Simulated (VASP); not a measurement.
Calculation: PBE GGA with D4 dispersion, VASP's PBE PAW potentials (set 64) (plane waves; VASP).

The input files of a VASP run:

**POSCAR**
```
MoSe2
1.0
  1.6249147978  -2.8144354024   0.0000000000
  1.6249147978   2.8144354024   0.0000000000
  0.0000000000   0.0000000000  12.6864887029
Mo Se
2 4
Cartesian
  1.6249147978   0.9381470104   3.1716221757
  1.6249147978  -0.9381470104   9.5148665272
  1.6249147978   0.9381470104  11.1731402632
  1.6249147978  -0.9381470104   4.8298959117
  1.6249147978  -0.9381470104   1.5133484397
  1.6249147978   0.9381470104   7.8565927912
```

**KPOINTS**
```
Automatic mesh
0
Gamma
8 8 2
0 0 0
```

### INCAR
```
ALGO  =  Normal
EDIFF  =  1E-7
EDIFFG  =  -0.01
ENCUT  =  520
GGA  =  PE
IBRION  =  2
ISIF  =  4
ISMEAR  =  0
IVDW  =  13
LASPH  =  .TRUE.
LCHARG  =  .FALSE.
LMAXMIX  =  4
LREAL  =  .FALSE.
LWAVE  =  .FALSE.
NELM  =  100
NSW  =  30
PREC  =  Accurate
SIGMA  =  0.05
SYSTEM  =  MoSe2
```

POTCAR, in this order: Mo_sv Se (PBE.64 set). Program: vasp_std.

The resulting files:

### OUTCAR
```
 ion  position               nearest neighbor table
   1  0.333  0.667  0.250-   5 2.50   5 2.50   4 2.50   4 2.50   5 2.50   4 2.50
   2  0.667  0.333  0.750-   3 2.50   6 2.50   3 2.50   6 2.50   3 2.50   6 2.50
   3  0.333  0.667  0.881-   2 2.50   2 2.50   2 2.50
   4  0.667  0.333  0.381-   1 2.50   1 2.50   1 2.50
   5  0.667  0.333  0.119-   1 2.50   1 2.50   1 2.50
   6  0.333  0.667  0.619-   2 2.50   2 2.50   2 2.50
  LATTYP: Found a hexagonal cell.
 ALAT       =     3.2498299547
 C/A-ratio  =     3.9037392355
 Subroutine PRICEL returns:
 Original cell was already a primitive cell.
 Subroutine GETGRP returns: Found 24 space group operations
The static configuration has the point symmetry D_3d.
 The point group associated with its full space group is D_6h.
The dynamic configuration has the point symmetry D_3d.
 Subroutine INISYM returns: Found 24 space group operations
 Subroutine IBZKPT returns following result:
 Found     20 irreducible k-points:

 Following reciprocal coordinates:
            Coordinates               Weight
  0.000000  0.000000  0.000000      1.000000
  0.125000  0.000000  0.000000      6.000000
  0.250000  0.000000  0.000000      6.000000
  0.375000  0.000000  0.000000      6.000000
  0.500000  0.000000  0.000000      3.000000
  0.125000  0.125000  0.000000      6.000000
  0.250000  0.125000  0.000000     12.000000
  0.375000  0.125000  0.000000     12.000000
  0.250000  0.250000  0.000000      6.000000
  0.375000  0.250000  0.000000      6.000000
  0.000000  0.000000  0.500000      1.000000
  0.125000  0.000000  0.500000      6.000000
  0.250000  0.000000  0.500000      6.000000
  0.375000  0.000000  0.500000      6.000000
  0.500000  0.000000  0.500000      3.000000
  0.125000  0.125000  0.500000      6.000000
  0.250000  0.125000  0.500000     12.000000
  0.375000  0.125000  0.500000     12.000000
  0.250000  0.250000  0.500000      6.000000
  0.375000  0.250000  0.500000      6.000000
   k-points           NKPTS =     20   k-points in BZ     NKDIM =     20   number of bands    NBANDS=     31
   number of dos      NEDOS =    301   number of ions     NIONS =      6
   total plane-waves  NPLWV =  55296
   dimension x,y,z NGX =    24 NGY =   24 NGZ =   96
   dimension x,y,z NGXF=    48 NGYF=   48 NGZF=  192
   ions per type =               2   4
   PREC   = accura    normal or accurate (medium, high low for compatibility)
   ISTART =      0    job   : 0-new  1-cont  2-samecut
   ICHARG =      2    charge: 1-file 2-atom 10-const
   ISPIN  =      1    spin polarized calculation?
   LNONCOLLINEAR =      F non collinear calculations
   LSORBIT =      F    spin-orbit coupling
   INIWAV =      1    electr: 0-lowe 1-rand  2-diag
   ENCUT  =  520.0 eV  38.22 Ry    6.18 a.u.   6.04  6.04 23.59*2*pi/ulx,y,z
   NELM   =    100;   NELMIN=  2; NELMDL= -5     # of ELM steps
   EDIFF  = 0.1E-06   stopping-criterion for ELM
   LREAL  =      F    real-space projection
   NLSPLINE    = F    spline interpolate recip. space projectors
   LMAXMIX     =    4 max onsite mixed and CHGCAR
   VOSKOWN=      0    Vosko Wilk Nusair interpolation
   EDIFFG = -.1E-01   stopping-criterion for IOM
   NSW    =     30    number of steps for IOM
   NBLOCK =      1;   KBLOCK =     30    inner block; outer block
   IBRION =      2    ionic relax: 0-MD 1-quasi-New 2-CG
   NFREE  =      1    steps in history (QN), initial steepest desc. (CG)
   ISIF   =      4    stress and relaxation
   ISYM   =      2    0-nonsym 1-usesym 2-fastsym
   TEIN   =    0.0    initial temperature
   TEBEG  =    0.0;   TEEND  =   0.0 temperature during run
   SMASS  =  -3.00    Nose mass-parameter (am)
   PSTRESS=    0.0 pullay stress
   NELECT =      52.0000    total number of electrons
   EFERMI =   0.00;   METHOD = LEGACY
...
```

File OSZICAR:
```
       N       E                     dE             d eps       ncg     rms          rms(c)
DAV:   1     0.443862704102E+03    0.44386E+03   -0.29117E+04  1400   0.157E+03
DAV:   2    -0.173609889966E+02   -0.46122E+03   -0.45068E+03  1587   0.385E+02
DAV:   3    -0.410560416816E+02   -0.23695E+02   -0.23506E+02  1551   0.744E+01
DAV:   4    -0.415394974620E+02   -0.48346E+00   -0.48193E+00  1548   0.103E+01
DAV:   5    -0.415493933608E+02   -0.98959E-02   -0.98922E-02  1594   0.132E+00    0.270E+01
DAV:   6    -0.403340774135E+02    0.12153E+01   -0.14220E+01  1350   0.197E+01    0.789E+00
DAV:   7    -0.400544230356E+02    0.27965E+00   -0.91377E+00  1407   0.137E+01    0.712E+00
DAV:   8    -0.397076276099E+02    0.34680E+00   -0.15381E+00  1563   0.638E+00    0.177E+00
DAV:   9    -0.397132485409E+02   -0.56209E-02   -0.12822E-01  1597   0.175E+00    0.975E-01
DAV:  10    -0.397089313782E+02    0.43172E-02   -0.29456E-02  1549   0.987E-01    0.120E-01
DAV:  11    -0.397091436617E+02   -0.21228E-03   -0.91433E-04  1488   0.168E-01    0.501E-02
DAV:  12    -0.397091342847E+02    0.93771E-05   -0.23586E-04  1582   0.880E-02    0.148E-02
DAV:  13    -0.397091482659E+02   -0.13981E-04   -0.35361E-05  1443   0.319E-02    0.132E-02
DAV:  14    -0.397091487447E+02   -0.47885E-06   -0.92367E-06  1615   0.159E-02    0.330E-03
DAV:  15    -0.397091487104E+02    0.34334E-07   -0.33584E-07  1302   0.288E-03
   1 F= -.42638656E+02 E0= -.42638656E+02  d E =-.426387E+02
       N       E                     dE             d eps       ncg     rms          rms(c)
DAV:   1    -0.397298344768E+02   -0.20686E-01   -0.18182E+00  1268   0.667E+00    0.115E+00
DAV:   2    -0.397318125635E+02   -0.19781E-02   -0.10300E-01  1437   0.133E+00    0.505E-01
DAV:   3    -0.397310074467E+02    0.80512E-03   -0.20102E-02  1444   0.712E-01    0.437E-01
DAV:   4    -0.397298012365E+02    0.12062E-02   -0.45582E-03  1596   0.323E-01    0.192E-01
DAV:   5    -0.397297872837E+02    0.13953E-04   -0.53444E-04  1599   0.112E-01    0.342E-02
DAV:   6    -0.397297711237E+02    0.16160E-04   -0.71412E-05  1503   0.468E-02    0.163E-02
DAV:   7    -0.397297699434E+02    0.11804E-05   -0.11902E-05  1547   0.147E-02    0.623E-03
DAV:   8    -0.397297696934E+02    0.24998E-06   -0.12532E-06  1471   0.615E-03    0.236E-03
DAV:   9    -0.397297697117E+02   -0.18378E-07   -0.70224E-08   914   0.146E-03
   2 F= -.42659027E+02 E0= -.42659027E+02  d E =-.203708E-01
       N       E                     dE             d eps       ncg     rms          rms(c)
DAV:   1    -0.397298551185E+02   -0.85425E-04   -0.10612E-02  1268   0.508E-01    0.879E-02
DAV:   2    -0.397298695359E+02   -0.14417E-04   -0.57706E-04  1430   0.999E-02    0.371E-02
DAV:   3    -0.397298664049E+02    0.31310E-05   -0.95416E-05  1487   0.498E-02    0.314E-02
DAV:   4    -0.397298612504E+02    0.51545E-05   -0.22788E-05  1537   0.229E-02    0.143E-02
DAV:   5    -0.397298619148E+02   -0.66438E-06   -0.23315E-06  1508   0.777E-03    0.272E-03
DAV:   6    -0.397298616891E+02    0.22576E-06   -0.39728E-07  1206   0.356E-03    0.992E-04
DAV:   7    -0.397298617611E+02   -0.72067E-07   -0.45898E-08   781   0.115E-03
   3 F= -.42659139E+02 E0= -.42659139E+02  d E =-.204830E-01
       N       E                     dE             d eps       ncg     rms          rms(c)
DAV:   1    -0.397572284650E+02   -0.27367E-01   -0.12271E+00  1248   0.703E+00    0.928E-01
DAV:   2    -0.397418580518E+02    0.15370E-01   -0.10150E-01  1464   0.166E+00    0.521E-01
DAV:   3    -0.397380827206E+02    0.37753E-02   -0.17449E-02  1448   0.704E-01    0.204E-01
DAV:   4    -0.397368518007E+02    0.12309E-02   -0.54144E-03  1483   0.368E-01    0.993E-02
DAV:   5    -0.397367909011E+02    0.60900E-04   -0.48848E-04  1468   0.104E-01    0.229E-02
DAV:   6    -0.397367892789E+02    0.16222E-05   -0.49427E-05  1528   0.332E-02    0.125E-02
DAV:   7    -0.397367897025E+02   -0.42352E-06   -0.40351E-06  1443   0.114E-02    0.451E-03
DAV:   8    -0.397367897084E+02   -0.58990E-08   -0.72227E-07  1351   0.454E-03
   4 F= -.42666075E+02 E0= -.42666075E+02  d E =-.693531E-02
       N       E                     dE             d eps       ncg     rms          rms(c)
DAV:   1    -0.397491431211E+02   -0.12353E-01   -0.61650E-01  1248   0.499E+00    0.659E-01
DAV:   2    -0.397414412032E+02    0.77019E-02   -0.50860E-02  1456   0.118E+00    0.368E-01
DAV:   3    -0.397395479495E+02    0.18933E-02   -0.85891E-03  1456   0.497E-01    0.144E-01
DAV:   4    -0.397389347893E+02    0.61316E-03   -0.26861E-03  1491   0.259E-01    0.704E-02
DAV:   5    -0.397389038112E+02    0.30978E-04   -0.24353E-04  1484   0.736E-02    0.159E-02
DAV:   6    -0.397389028838E+02    0.92747E-06   -0.24548E-05  1521   0.234E-02    0.868E-03
DAV:   7    -0.397389029398E+02   -0.56059E-07   -0.19827E-06  1443   0.793E-03    0.307E-03
DAV:   8    -0.397389029504E+02   -0.10532E-07   -0.33377E-07  1275   0.313E-03
   5 F= -.42668235E+02 E0= -.42668235E+02  d E =-.909556E-02
       N       E                     dE             d eps       ncg     rms          rms(c)
DAV:   1    -0.397405472850E+02   -0.16443E-02   -0.87804E-02  1240   0.188E+00    0.250E-01
DAV:   2    -0.397394522809E+02    0.10950E-02   -0.72510E-03  1464   0.445E-01    0.139E-01
DAV:   3    -0.397391826061E+02    0.26967E-03   -0.12220E-03  1456   0.187E-01    0.546E-02
DAV:   4    -0.397390948338E+02    0.87772E-04   -0.38141E-04  1499   0.976E-02    0.267E-02
DAV:   5    -0.397390896618E+02    0.51720E-05   -0.34539E-05  1491   0.278E-02    0.590E-03
DAV:   6    -0.397390893858E+02    0.27599E-06   -0.34946E-06  1506   0.892E-03    0.319E-03
DAV:   7    -0.397390892829E+02    0.10292E-06   -0.28542E-07  1193   0.302E-03    0.116E-03
DAV:   8    -0.397390892960E+02   -0.13120E-07   -0.46435E-08   774   0.130E-03
   6 F= -.42668431E+02 E0= -.42668431E+02  d E =-.929194E-02
```

OUTCAR:
```
------------------------ aborting loop because EDIFF is reached ----------------------------------------
  Edisp (eV):   -2.92934
  FORCE on cell =-STRESS in cart. coord.  units (eV):
  Direction    XX          YY          ZZ          XY          YZ          ZX
  --------------------------------------------------------------------------------------
  Total       1.14935     1.14935     1.15839    -0.00000     0.00000    -0.00000
  in kB      15.86979    15.86980    15.99457    -0.00000     0.00000    -0.00000
  external pressure =       15.91 kB  Pullay stress =        0.00 kB
  volume of cell :      116.04
      direct lattice vectors                 reciprocal lattice vectors
     1.632537399 -2.827638191  0.000000000     0.306271697 -0.176826017 -0.000000000
     1.632537399  2.827638191 -0.000000000     0.306271697  0.176826017  0.000000000
    -0.000000000 -0.000000000 12.568294198     0.000000000  0.000000000  0.079565292
  FREE ENERGIE OF THE ION-ELECTRON SYSTEM (eV)
  ---------------------------------------------------
  free  energy   TOTEN  =       -42.6684313254 eV

  energy  without entropy=      -42.6684313254  energy(sigma->0) =      -42.66843133

 reached required accuracy - stopping structural energy minimisation
```
(Selected blocks of OUTCAR.)

File CONTCAR:
```
MoSe2
   1.00000000000000
     1.6325373986723408   -2.8276381911152697    0.0000000000000000
     1.6325373986723408    2.8276381911152697   -0.0000000000000000
    -0.0000000000000000   -0.0000000000000000   12.5682941982310084
  Mo              Se
     2     4
Direct
     0.3333330000000032    0.6666669999999968    0.2500000000000000
     0.6666669999999968    0.3333330000000032    0.7500000000000000
     0.3333330000000032    0.6666669999999968    0.8834022058944020
     0.6666669999999968    0.3333330000000032    0.3834022058944020
     0.6666669999999968    0.3333330000000032    0.1165977941056051
     0.3333330000000032    0.6666669999999968    0.6165977941055980
```

The compound is MoSe2 in the 2H layered structure. This cell is one point of a volume scan, at 0.97 of the reference volume. Symmetry was kept, so distortions that lower it aren't found.
